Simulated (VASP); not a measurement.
```
Cs
1.0
   -1.92990     1.92990     1.92990
    1.92990    -1.92990     1.92990
    1.92990     1.92990    -1.92990
Cs
1
Direct
  0.00000   0.00000   0.00000
```

The numbers are results of PBE GGA, VASP's PBE PAW potentials (set 64) (plane waves; VASP), not measurements. Settings: 500 eV cut-off, 13×13×13 Γ-centred mesh, first-order Methfessel-Paxton smearing of 0.10 eV, potentials Cs_sv.

### Question
The ions, cell shape and volume at an external pressure of 20.0 GPa are relaxed. Which structure does the run end with?

### Answer

```
Cs
1.0
   -1.93348     1.93348     1.93348
    1.93348    -1.93348     1.93348
    1.93348     1.93348    -1.93348
Cs
1
Direct
  0.00000   0.00000   0.00000
```
Space group Im-3m (229), at a tolerance of 0.03 Å.

### Question
How do energy and volume change from the first to the last step?

### Answer
The energy (σ→0) changes by -20.2 meV/atom and the volume by +0.6 %, in 3 ionic steps.

The crystal is Cs in the bcc structure, which is hypothetical at this pressure: real caesium leaves bcc for other phases at much lower pressures. This run relaxes it under an external pressure of 20 GPa. Symmetry was kept, so distortions that lower it aren't found.
